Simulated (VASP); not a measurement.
These are PBEsol GGA, VASP's PBE PAW potentials (set 64) (plane waves; VASP 6.6.1) values and carry that method's errors.

VASP input:

File KPOINTS:
```
Regular mesh
0
G
 5 5 4
0 0 0
```

INCAR:
```
# general
SYSTEM               =  CdTe
PREC                 =  Accurate
ENCUT                =  500
LREAL                =  .FALSE.
LASPH                =  .TRUE.

# electronic loop
EDIFF                =  1E-6
NELM                 =  100
ALGO                 =  Normal
LMAXMIX              =  4

# smearing
ISMEAR               =  0
SIGMA                =  0.05

# functional
GGA                  =  PS

# ions
IBRION               =  2
NSW                  =  30
ISIF                 =  3
EDIFFG               =  -0.01

# output
LWAVE                =  .FALSE.
LCHARG               =  .FALSE.

# other
LATTICE_CONSTRAINTS  =  .FALSE. .FALSE. .TRUE.
```

### POSCAR
```
CdTe
1.0
  4.5820520000   0.0000000000   0.0000000000
  0.0000000000   4.5820520000   0.0000000000
  0.0000000000   0.0000000000   6.5271897019
Cd Te
2 2
Cart
  0.0000000000   0.0000000000   0.0000000000
  2.2910260000   2.2910260000   3.2635948510
  2.2910260000   0.0000000000   1.6317974255
  0.0000000000   2.2910260000   4.8953922764
```

POTCAR, in this order: Cd Te (PBE.64 set). Program: vasp_std.

Output of the run:

**OSZICAR**
```
       N       E                     dE             d eps       ncg     rms          rms(c)
DAV:   1     0.227526376626E+03    0.22753E+03   -0.16133E+04   792   0.138E+03
DAV:   2     0.171723463786E+00   -0.22735E+03   -0.22200E+03   900   0.328E+02
DAV:   3    -0.113322643751E+02   -0.11504E+02   -0.11461E+02   942   0.753E+01
DAV:   4    -0.114786202592E+02   -0.14636E+00   -0.14633E+00  1008   0.751E+00
DAV:   5    -0.114800792790E+02   -0.14590E-02   -0.14589E-02   930   0.766E-01    0.786E+00
DAV:   6    -0.109992491447E+02    0.48083E+00   -0.12287E+00   858   0.120E+01    0.636E+00
DAV:   7    -0.109684888826E+02    0.30760E-01   -0.36539E-01   846   0.338E+00    0.254E+00
DAV:   8    -0.109660017310E+02    0.24872E-02   -0.30102E-02   882   0.201E+00    0.782E-01
DAV:   9    -0.109660309308E+02   -0.29200E-04   -0.30572E-03   876   0.612E-01    0.225E-01
DAV:  10    -0.109659654336E+02    0.65497E-04   -0.52138E-04   876   0.226E-01    0.784E-02
DAV:  11    -0.109660122883E+02   -0.46855E-04   -0.29921E-04   872   0.143E-01    0.411E-02
DAV:  12    -0.109660036331E+02    0.86552E-05   -0.42630E-05   906   0.659E-02    0.275E-02
DAV:  13    -0.109660038655E+02   -0.23246E-06   -0.15909E-05   870   0.216E-02    0.360E-02
DAV:  14    -0.109660044431E+02   -0.57762E-06   -0.27612E-06   708   0.105E-02
   1 F= -.10966004E+02 E0= -.10966004E+02  d E =-.109660E+02
       N       E                     dE             d eps       ncg     rms          rms(c)
DAV:   1    -0.109664703509E+02   -0.46649E-03   -0.13292E-02   834   0.108E+00    0.151E-01
DAV:   2    -0.109661181345E+02    0.35222E-03   -0.97397E-04   882   0.402E-01    0.535E-02
DAV:   3    -0.109660701053E+02    0.48029E-04   -0.95344E-05   870   0.823E-02    0.413E-02
DAV:   4    -0.109660599525E+02    0.10153E-04   -0.17430E-05   840   0.349E-02    0.656E-03
DAV:   5    -0.109660597532E+02    0.19933E-06   -0.29240E-06   694   0.194E-02
   2 F= -.10966060E+02 E0= -.10966060E+02  d E =-.553100E-04
```

OUTCAR:
```
------------------------ aborting loop because EDIFF is reached ----------------------------------------
  FORCE on cell =-STRESS in cart. coord.  units (eV):
  Direction    XX          YY          ZZ          XY          YZ          ZX
  --------------------------------------------------------------------------------------
  Total        0.1395090      0.1395090     -0.0314785      0.0000000      0.0000000      0.0000000
  in kB        1.6326657      1.6326657     -0.3683917      0.0000000      0.0000000      0.0000000
  external PRESSURE =       0.9656465 kB  Pullay stress =       0.0000000 kB
  volume of cell :      136.90
      direct lattice vectors                 reciprocal lattice vectors
     4.582052000  0.000000000  0.000000000     0.218242831  0.000000000  0.000000000
     0.000000000  4.582052000  0.000000000     0.000000000  0.218242831  0.000000000
     0.000000000  0.000000000  6.520717691     0.000000000  0.000000000  0.153357352
  FREE ENERGIE OF THE ION-ELECTRON SYSTEM (eV)
  ---------------------------------------------------
  free  energy   TOTEN  =       -10.9660597532 eV

  energy  without entropy=      -10.9660597532  energy(sigma->0) =      -10.96605975

 reached required accuracy - stopping structural energy minimisation
```
(Selected blocks of OUTCAR.)

CONTCAR:
```
CdTe
   1.00000000000000
     4.5820520000000000    0.0000000000000000    0.0000000000000000
     0.0000000000000000    4.5820520000000000    0.0000000000000000
     0.0000000000000000    0.0000000000000000    6.5207176905819058
  Cd              Te
     2     2
Direct
     1.0000000000000000    0.0000000000000000    1.0000000000000000
     0.5000000000000000    0.5000000000000000    0.5000000000000000
     0.5000000000000000    1.0000000000000000    0.2500000000000000
     0.0000000000000000    0.5000000000000000    0.7500000000000000
```

The compound is CdTe in the zinc blende structure. This cell is a film held at an in-plane strain of +0 % and +0 %, counted from a cubic cell of 6.48 Å. That cell isn't free of stress in this run: an in-plane stress of 1.6 kB remains, and c ends at 6.52 Å, so the film is slightly tetragonal. Symmetry was kept, so distortions that lower it aren't found.
